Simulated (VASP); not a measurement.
Method: PBE GGA, VASP's PBE PAW potentials (set 64) (plane waves; VASP).

A VASP calculation is set up with these files.

INCAR:
```
ALGO = Normal
EDIFF = 1E-6
ENCUT = 400
GGA = PE
ISIF = 2
ISMEAR = 0
LASPH = .True.
LCHARG = .False.
LMAXMIX = 6
LORBIT = 11
LREAL = Auto
LWAVE = .False.
NEDOS = 601
NELM = 100
PREC = Accurate
SIGMA = 0.02
SYSTEM = Hf3N4
```

**KPOINTS**
```
K-points
0
Gamma
12 12 12
0.5 0.5 0.5
```

### POSCAR
```
Hf3N4
1.0
 -3.3374050000   3.3374050000   3.3374050000
  3.3374050000  -3.3374050000   3.3374050000
  3.3374050000   3.3374050000  -3.3374050000
Hf N
6 8
Cartesian
 -1.6687025000   2.5030537500   3.3374050000
  0.8343512500   3.3374050000   1.6687025000
  1.6687025000   0.8343512500   3.3374050000
  2.5030537500   3.3374050000  -1.6687025000
  3.3374050000  -1.6687025000   2.5030537500
  3.3374050000   1.6687025000   0.8343512500
  0.4460775523   3.7834825523  -0.4460775523
  2.1147800523   1.2226249477  -1.2226249477
  2.8913274477   2.8913274477   2.8913274477
  1.2226249477  -1.2226249477   2.1147800523
  3.7834825523  -0.4460775523   0.4460775523
 -1.2226249477   2.1147800523   1.2226249477
 -0.4460775523   0.4460775523   3.7834825523
  1.2226249477   1.2226249477   1.2226249477
```

POTCAR, in this order: Hf_pv N (PBE.64 set). Program: vasp_std.

What VASP printed:

### OSZICAR
```
       N       E                     dE             d eps       ncg     rms          rms(c)
DAV:   1     0.502923841217E+03    0.50292E+03   -0.48014E+04  8160   0.137E+03
DAV:   2    -0.141040542857E+03   -0.64396E+03   -0.62349E+03 10440   0.377E+02
DAV:   3    -0.174492062477E+03   -0.33452E+02   -0.33246E+02  9656   0.750E+01
DAV:   4    -0.174988328090E+03   -0.49627E+00   -0.49483E+00  9608   0.101E+01
DAV:   5    -0.174998836630E+03   -0.10509E-01   -0.10498E-01  9616   0.120E+00    0.132E+02
DAV:   6    -0.149157645766E+03    0.25841E+02   -0.15753E+02  8804   0.385E+01    0.110E+02
DAV:   7    -0.148715639815E+03    0.44201E+00   -0.99478E+00  9440   0.129E+01    0.644E+01
DAV:   8    -0.148639139389E+03    0.76500E-01   -0.59912E-01  9424   0.380E+00    0.153E+01
DAV:   9    -0.148595946932E+03    0.43192E-01   -0.24668E-01  9712   0.181E+00    0.562E+00
DAV:  10    -0.148592916881E+03    0.30301E-02   -0.20753E-02  9288   0.610E-01    0.220E-01
DAV:  11    -0.148592969798E+03   -0.52917E-04   -0.10476E-03  9744   0.148E-01    0.160E-01
DAV:  12    -0.148592964370E+03    0.54279E-05   -0.19463E-05 10020   0.216E-02    0.183E-02
DAV:  13    -0.148592965275E+03   -0.90481E-06   -0.13651E-06  6336   0.614E-03
   1 F= -.14859297E+03 E0= -.14859297E+03  d E =-.542603E-25
```

### OUTCAR
```
------------------------ aborting loop because EDIFF is reached ----------------------------------------
  FORCE on cell =-STRESS in cart. coord.  units (eV):
  Direction    XX          YY          ZZ          XY          YZ          ZX
  --------------------------------------------------------------------------------------
  Total        0.6646317      0.6646317      0.6646317     -0.0000000      0.0000000     -0.0000000
  in kB        7.1615146      7.1615146      7.1615146     -0.0000000      0.0000000     -0.0000000
  external PRESSURE =       7.1615146 kB  Pullay stress =       0.0000000 kB
  volume of cell :      148.69
      direct lattice vectors                 reciprocal lattice vectors
    -3.337405000  3.337405000  3.337405000     0.000000000  0.149816999  0.149816999
     3.337405000 -3.337405000  3.337405000     0.149816999  0.000000000  0.149816999
     3.337405000  3.337405000 -3.337405000     0.149816999  0.149816999  0.000000000
 POSITION                                       TOTAL-FORCE (eV/Angst)
 -----------------------------------------------------------------------------------
     -1.66870      2.50305      3.33740        -0.000000      0.000000      0.000000
      0.83435      3.33740      1.66870        -0.000000      0.000000      0.000000
      1.66870      0.83435      3.33741        -0.000000      0.000000      0.000000
      2.50305      3.33740     -1.66870        -0.000000      0.000000      0.000000
      3.33740     -1.66870      2.50305        -0.000000      0.000000      0.000000
      3.33740      1.66870      0.83435        -0.000000      0.000000      0.000000
      0.44608      3.78348     -0.44608         0.062450      0.062450     -0.062450
      2.11478      1.22262     -1.22262         0.062450     -0.062450      0.062450
      2.89133      2.89133      2.89133        -0.062450     -0.062450     -0.062450
      1.22262     -1.22262      2.11478        -0.062450      0.062450      0.062450
      3.78348     -0.44608      0.44608         0.062450     -0.062450      0.062450
     -1.22262      2.11478      1.22262         0.062450      0.062450     -0.062450
     -0.44608      0.44608      3.78348        -0.062450      0.062450      0.062450
      1.22262      1.22262      1.22262        -0.062450     -0.062450     -0.062450
 -----------------------------------------------------------------------------------
    total drift:                               -0.000000     -0.000000     -0.000000
  FREE ENERGIE OF THE ION-ELECTRON SYSTEM (eV)
  ---------------------------------------------------
  free  energy   TOTEN  =      -148.5929652750 eV

  energy  without entropy=     -148.5929652750  energy(sigma->0) =     -148.59296528

 total charge

# of ion       s       p       d       tot
------------------------------------------
    1        0.313   6.625   1.622   8.560
    2        0.313   6.625   1.622   8.560
    3        0.313   6.625   1.622   8.560
    4        0.313   6.625   1.622   8.560
    5        0.313   6.625   1.622   8.560
    6        0.313   6.625   1.622   8.560
    7        1.259   2.459   0.000   3.717
    8        1.259   2.459   0.000   3.717
    9        1.259   2.459   0.000   3.717
   10        1.259   2.459   0.000   3.717
   11        1.259   2.459   0.000   3.717
   12        1.259   2.459   0.000   3.717
   13        1.259   2.459   0.000   3.717
   14        1.259   2.459   0.000   3.717
--------------------------------------------------
tot         11.945  59.419   9.733  81.097
```
(Selected blocks of OUTCAR.)

**OUTCAR**
```
 val. band max:        6.8341141572   @ k =  -0.0417   0.0417   0.0417

 cond. band min:       7.9087514948   @ k =  -0.0417   0.0417   0.0417


 Fermi energy:         6.9737161450

 k-point     1 :       0.0417    0.0417    0.0417
  band No.  band energies     occupation
      1     -23.8869      2.00000
      2     -23.8869      2.00000
      3     -23.8687      2.00000
      4     -23.8180      2.00000
      5     -23.7559      2.00000
      6     -23.7559      2.00000
      7     -23.7274      2.00000
      8     -23.4371      2.00000
      9     -23.4371      2.00000
     10     -23.3773      2.00000
     11     -23.3241      2.00000
     12     -23.3241      2.00000
     13     -23.1912      2.00000
     14     -23.1747      2.00000
     15     -23.1747      2.00000
     16     -23.1401      2.00000
     17     -23.1401      2.00000
     18     -23.1396      2.00000
     19      -9.1995      2.00000
     20      -7.6170      2.00000
     21      -6.2903      2.00000
     22      -6.2903      2.00000
     23      -6.2634      2.00000
     24      -6.1940      2.00000
     25      -6.1792      2.00000
     26      -6.1792      2.00000
     27       0.2885      2.00000
     28       0.2885      2.00000
     29       0.5285      2.00000
     30       0.8279      2.00000
     31       0.8279      2.00000
     32       1.8652      2.00000
     33       1.8652      2.00000
     34       2.0882      2.00000
     35       3.3155      2.00000
     36       3.3434      2.00000
     37       3.3434      2.00000
     38       4.0439      2.00000
     39       4.0607      2.00000
     40       4.0607      2.00000
     41       4.0797      2.00000
     42       5.0682      2.00000
     43       5.0763      2.00000
     44       5.0763      2.00000
     45       5.3138      2.00000
     46       5.3138      2.00000
     47       5.4113      2.00000
     48       6.6225      2.00000
     49       6.7593      2.00000
     50       6.7593      2.00000
     51       8.0311      0.00000
...
```

At this cut-off the stress carries a Pulay error, which pulls relaxed volumes low.  Unless said otherwise, spin-orbit coupling is left out, though it shifts the bands of the heavy elements here.

The structure comes from a computed database's Hf3N4 entry, a phase known from measurement. The cell was not relaxed at this level. The run is one of a series of settings (NEDOS = 601, KPOINTS 12×12×12 Γ-centred mesh shifted by (0.5, 0.5, 0.5) against the base run), some of them coarse on purpose.
